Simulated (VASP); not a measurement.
# CsAgAs (P6_3/mmc) in VASP: single point with PBE

Aim: the single point of CsAgAs with PBE.

All numbers are computed with VASP 6.6.1; they aren't measurements. Logs are shortened: lines on timing, memory, paths and dates and some standing lists are left out, and cuts for length are marked.

### 1 The cell of the first run

The structure is hexagonal, space group P6_3/mmc (No. 194). The conventional cell has a = 4.457 Å, b = 4.457 Å, c = 11.730 Å, α = 90.00°, β = 90.00°, γ = 120.00°. Cs (site symmetry -3m) is surrounded by 6 Ag at 3.90 Å and 6 As at 3.90 Å and 6 Cs at 4.46 Å. Ag (site symmetry -6m2) is surrounded by 3 As at 2.57 Å. As (site symmetry -6m2) has 3 Ag at 2.57 Å as nearest neighbours.

The cell was built by a generator and needn't be a form met in nature.

### 2 Single point, PBE (species swapped into the KCuTe type (P6_3/mmc, No. 194))

INCAR

```
SYSTEM = CsAgAs
ALGO = Fast
EDIFF = 1E-6
ENCUT = 520
GGA = PE
ISIF = 2
ISMEAR = 0
LASPH = .True.
LCHARG = .False.
LREAL = .False.
LWAVE = .False.
NBANDS = 34
NELM = 100
PREC = Accurate
SIGMA = 0.1
```

KPOINTS

```
k-points
0
Gamma
  9 9 4
  0 0 0
```

POSCAR

```
CsAgAs
1.0
    4.4565232375     -0.0000000028      0.0000000000
   -2.2282616164      3.8594623376      0.0000000000
    0.0000000000      0.0000000000     11.7295198212
Cs Ag As
2 2 2
Direct
    0.0000000000      0.0000000000      0.0000000000
    0.0000000000      0.0000000000      0.5000000000
    0.3333333333      0.6666666667      0.2500000000
    0.6666666667      0.3333333333      0.7500000000
    0.3333333333      0.6666666667      0.7500000000
    0.6666666667      0.3333333333      0.2500000000
```

Potentials or basis: VASP PAW PBE potentials, release 64 (Cs_sv, Ag, As).

The run is started by

```console
cat potpaw_PBE.64/Cs_sv/POTCAR potpaw_PBE.64/Ag/POTCAR potpaw_PBE.64/As/POTCAR > POTCAR
mpirun -np 1 vasp_std > vasp.out
```

OUTCAR:

```text
SYSTEM = CsAgAs
   EDIFF = 1E-6
   ENCUT = 520
   GGA = PE
   ISIF = 2
   ISMEAR = 0
   LASPH = .True.
   LREAL = .False.
   NELM = 100
   PREC = Accurate

 ion  position               nearest neighbor table
   1  0.000  0.000  0.000-
   2  0.000  0.000  0.500-
   3  0.333  0.667  0.250-   6 2.57   6 2.57   6 2.57
   4  0.667  0.333  0.750-   5 2.57   5 2.57   5 2.57
   5  0.333  0.667  0.750-   4 2.57   4 2.57   4 2.57
   6  0.667  0.333  0.250-   3 2.57   3 2.57   3 2.57

  LATTYP: Found a hexagonal cell.
 ALAT       =     4.4565232375
 C/A-ratio  =     2.6319889286

  Lattice vectors:

 A1 = (   4.4565232375,  -0.0000000028,   0.0000000000)
 A2 = (  -2.2282616164,   3.8594623376,   0.0000000000)
 A3 = (   0.0000000000,   0.0000000000,  11.7295198212)

Analysis of symmetry for initial positions (statically):
=====================================================================
 Subroutine PRICEL returns:
 Original cell was already a primitive cell.

 Routine SETGRP: Setting up the symmetry group for a
 hexagonal supercell.

 Subroutine GETGRP returns: Found 24 space group operations
 (whereof 12 operations were pure point group operations)
 out of a pool of 24 trial point group operations.

The static configuration has the point symmetry D_3d.
 The point group associated with its full space group is D_6h.

Analysis of symmetry for dynamics (positions and initial velocities):
=====================================================================
 Subroutine PRICEL returns:
 Original cell was already a primitive cell.

 Routine SETGRP: Setting up the symmetry group for a
 hexagonal supercell.

 Subroutine GETGRP returns: Found 24 space group operations
 (whereof 12 operations were pure point group operations)
 out of a pool of 24 trial point group operations.

The dynamic configuration has the point symmetry D_3d.
 The point group associated with its full space group is D_6h.

 Subroutine INISYM returns: Found 24 space group operations
 (whereof 12 operations are pure point group operations),
 and found     1 'primitive' translations

----------------------------------------------------------------------------------------

                                     Primitive cell

  volume of cell :     201.7452

  direct lattice vectors                    reciprocal lattice vectors
     4.456523237 -0.000000003  0.000000000     0.224390169  0.129551724  0.000000000
    -2.228261616  3.859462338  0.000000000     0.000000000  0.259103448  0.000000000
     0.000000000  0.000000000 11.729519821     0.000000000  0.000000000  0.085254982

  length of vectors
     4.456523237  4.456523238 11.729519821     0.259103448  0.259103448  0.085254982

  position of ions in fractional coordinates (direct lattice)
     0.000000000  0.000000000  0.000000000
     0.000000000  0.000000000  0.500000000
     0.333333333  0.666666667  0.250000000
     0.666666667  0.333333333  0.750000000
     0.333333333  0.666666667  0.750000000
     0.666666667  0.333333333  0.250000000

  ion indices of the primitive-cell ions
   primitive index   ion index
                 1           1
                 2           2
                 3           3
                 4           4
                 5           5
                 6           6

----------------------------------------------------------------------------------------

 KPOINTS: k-points

Automatic generation of k-mesh.
 Grid dimensions read from file:
 generate k-points for:    9    9    4

 Generating k-lattice:

  Cartesian coordinates                     Fractional coordinates (reciprocal lattice)
     0.024932241  0.014394636  0.000000000     0.111111111  0.000000000  0.000000000
     0.000000000  0.028789272  0.000000000     0.000000000  0.111111111  0.000000000
     0.000000000  0.000000000  0.021313745     0.000000000  0.000000000  0.250000000

  Length of vectors
     0.028789272  0.028789272  0.021313745

  Shift w.r.t. Gamma in fractional coordinates (k-lattice)
     0.000000000  0.000000000  0.000000000

 Subroutine IBZKPT returns following result:
 ===========================================

 Found     36 irreducible k-points:

 Following reciprocal coordinates:
            Coordinates               Weight
  0.000000  0.000000  0.000000      1.000000
  0.111111  0.000000  0.000000      6.000000
  0.222222  0.000000  0.000000      6.000000
  0.333333 -0.000000  0.000000      6.000000
  0.444444  0.000000  0.000000      6.000000
  0.111111  0.111111  0.000000      6.000000
[... 16 lines left out ...]
  0.333333  0.222222  0.250000     24.000000
  0.333333  0.333333  0.250000      4.000000
 [... further k-points ...]
   k-points           NKPTS =     36   k-points in BZ     NKDIM =     36   number of bands    NBANDS=     34
   number of dos      NEDOS =    301   number of ions     NIONS =      6
   total plane-waves  NPLWV = 116640
   dimension x,y,z NGX =    36 NGY =   36 NGZ =   90
   dimension x,y,z NGXF=    72 NGYF=   72 NGZF=  180
   ions per type =               2   2   2
   NGX,Y,Z   is equivalent  to a cutoff of  13.43, 13.43, 12.76 a.u.
   NGXF,Y,Z  is equivalent  to a cutoff of  26.86, 26.86, 25.51 a.u.
 SYSTEM =  CsAgAs
   PREC   = accura    normal or accurate (medium, high low for compatibility)
   ISTART =      0    job   : 0-new  1-cont  2-samecut
   ICHARG =      2    charge: 1-file 2-atom 10-const
   ISPIN  =      1    spin polarized calculation?
   LNONCOLLINEAR =      F non collinear calculations
   LSORBIT =      F    spin-orbit coupling
   LASPH  =      T    aspherical Exc in radial PAW
   ENCUT  =  520.0 eV  38.22 Ry    6.18 a.u.   8.29  8.29 21.81*2*pi/ulx,y,z
   NELM   =    100;   NELMIN=  2; NELMDL= -5     # of ELM steps
   EDIFF  = 0.1E-05   stopping-criterion for ELM
   LREAL  =      F    real-space projection
   EDIFFG = 0.1E-04   stopping-criterion for IOM
   NSW    =      0    number of steps for IOM
   IBRION =     -1    ionic relax: 0-MD 1-quasi-New 2-CG
   NFREE  =      0    steps in history (QN), initial steepest desc. (CG)
   ISIF   =      2    stress and relaxation
   ISYM   =      2    0-nonsym 1-usesym 2-fastsym
   POTIM  = 0.5000    time-step for ionic-motion
   TEBEG  =    0.0;   TEEND  =   0.0 temperature during run
   PSTRESS=    0.0 pullay stress
   NELECT =      50.0000    total number of electrons
   NUPDOWN=      -1.0000    fix difference up-down
   EMIN   =  10.00;   EMAX   =-10.00  energy-range for DOS
   EFERMI =   0.00;   METHOD = LEGACY
   ISMEAR =     0;   SIGMA  =   0.10  broadening in eV -4-tet -1-fermi 0-gaus
   EFERMI_NEDOS =   21; number of points for ismear=-14 and -15
   IALGO  =     68    algorithm
   IMIX   =      4    mixing-type and parameters
     AMIX     =   0.40;   BMIX     =  1.00
     AMIX_MAG =   1.60;   BMIX_MAG =  1.00
  volume/ion in A,a.u.               =      33.62       226.91
  Fermi-wavevector in a.u.,A,eV,Ry     =   1.028325  1.943253 14.387514  1.057452
  Thomas-Fermi vector in A             =   2.162316
   LORBIT       =      0    0 simple, 1 ext, 2 COOP (PROOUT), +10 PAW based schemes
   GGA     = PE    functional components
   LHFCALC =     F    Hartree Fock is set to
   AEXX    =    0.0000 exact exchange contribution
   IVDW    =     0    specifies the selected vdW correction
   LEPSILON=     F    determine dielectric tensor
   LRPA    =     F    only Hartree local field effects (RPA)
 non-spin polarized calculation
 RMM-DIIS sequential band-by-band and
 Gauss-broadening in eV      SIGMA  =   0.10
  energy-cutoff  :      520.00
  volume of cell :      201.75
 maximum number of plane-waves:      5480
 NGX is ok and might be reduce to    36
   NGX = 17   NGY = 17   NGZ = 43

 number of electron      50.0000006 magnetization

 Free energy of the ion-electron system (eV)
  ---------------------------------------------------
  ext. energy  EPLUGINS =         0.00000000
  ---------------------------------------------------
  free energy    TOTEN  =       -17.54614344 eV

  energy without entropy =      -17.51250984  energy(sigma->0) =      -17.52932664

 E-fermi :   2.5570     XC(G=0):  -8.6405

 val. band max:        2.5475120472   @ k =   0.4444   0.0000   0.2500
 cond. band min:       2.5840490238   @ k =   0.3333   0.3333   0.0000
 fundamental gap:      0.0365369766
 Fermi energy:         2.5569514875

 k-point     1 :       0.0000    0.0000    0.0000
  band No.  band energies     occupation
      1     -19.2488      2.00000
      2     -19.2466      2.00000
      3      -7.8516      2.00000
      4      -7.5658      2.00000
      5      -6.1038      2.00000
      6      -5.8468      2.00000
[... 26 lines left out ...]
     33       7.3036      0.00000
     34       7.3037      0.00000

 k-point     2 :       0.1111    0.0000    0.0000
  band No.  band energies     occupation
      1     -19.2417      2.00000
      2     -19.2396      2.00000
      3      -7.7858      2.00000
      4      -7.5307      2.00000
      5      -6.0862      2.00000
      6      -5.9320      2.00000
[... 26 lines left out ...]
     33       7.5493      0.00000
     34       7.8545      0.00000

 k-point     3 :       0.2222    0.0000    0.0000
  band No.  band energies     occupation
      1     -19.2236      2.00000
      2     -19.2219      2.00000
      3      -7.6072      2.00000
      4      -7.4451      2.00000
      5      -6.1498      2.00000
      6      -6.0635      2.00000
[... 26 lines left out ...]
     33       7.5708      0.00000
     34       7.8770      0.00000
[... 704 lines left out ...]
 k-point    23 :       0.3333    0.2222    0.2500
  band No.  band energies     occupation
      1     -19.1830      2.00000
      2     -19.1823      2.00000
      3      -7.2414      2.00000
      4      -7.1637      2.00000
      5      -6.4107      2.00000
      6      -6.2782      2.00000
[... 26 lines left out ...]
     33       8.0882      0.00000
     34       8.5510      0.00000

 k-point    24 :       0.3333    0.3333    0.2500
  band No.  band energies     occupation
      1     -19.1794      2.00000
      2     -19.1788      2.00000
      3      -7.1687      2.00000
      4      -7.1687      2.00000
      5      -6.3432      2.00000
      6      -6.3432      2.00000
[... 26 lines left out ...]
     33       8.1187      0.00000
     34       8.8902      0.00000

 [... further k-points ...]
[... 5 lines left out ...]
  --------------------------------------------------------------------------------------
  -------------------------------------------------------------------------------------
  Total        0.0875243      0.0875243      0.0710749     -0.0000000      0.0000000      0.0000000
  in kB        0.6950819      0.6950819      0.5644477     -0.0000000      0.0000000      0.0000000
  external PRESSURE =       0.6515371 kB  Pullay stress =       0.0000000 kB

 VOLUME and BASIS-vectors are now :
 -----------------------------------------------------------------------------
  energy-cutoff  :      520.00
  volume of cell :      201.75
      direct lattice vectors                 reciprocal lattice vectors
     4.456523237 -0.000000003  0.000000000     0.224390169  0.129551724  0.000000000
    -2.228261616  3.859462338  0.000000000     0.000000000  0.259103448  0.000000000
     0.000000000  0.000000000 11.729519821     0.000000000  0.000000000  0.085254982

 POSITION                                       TOTAL-FORCE (eV/Angst)
 -----------------------------------------------------------------------------------
      0.00000      0.00000      0.00000        -0.000000      0.000000      0.000000
      0.00000      0.00000      5.86476        -0.000000      0.000000      0.000000
      0.00000      2.57297      2.93238         0.000000     -0.000000     -0.000000
      2.22826      1.28649      8.79714        -0.000000      0.000000      0.000000
      0.00000      2.57297      8.79714        -0.000000      0.000000      0.000000
      2.22826      1.28649      2.93238        -0.000000     -0.000000      0.000000
 -----------------------------------------------------------------------------------
    total drift:                               -0.000000      0.000000      0.000000

  FREE ENERGIE OF THE ION-ELECTRON SYSTEM (eV)
  ---------------------------------------------------
  free  energy   TOTEN  =       -17.5461434379 eV

  energy  without entropy=      -17.5125098375  energy(sigma->0) =      -17.52932664
```

It took 4.8 min on 1 thread of Intel Xeon Platinum 8488C (Sapphire Rapids), shared host; peak memory 0.47 GiB.

What came out:

```yaml
Free_energy: -17.5461 eV
Pressure: 0.1 GPa
Band_gap_on_the_k_mesh: none (metal or under the smearing width)
```

Levels at points of the mesh, in eV from the Fermi level:
```tsv
k point	band 23	band 24	band 25	band 26	band 27	band 28
(0.00, 0.00, 0.00)	1.29	1.30	1.30	1.44	1.44	2.35
(0.00, 0.00, 0.50)	1.37	1.37	1.37	1.37	1.97	1.97
```

Spin-orbit coupling is left out, which matters for the levels of Cs.
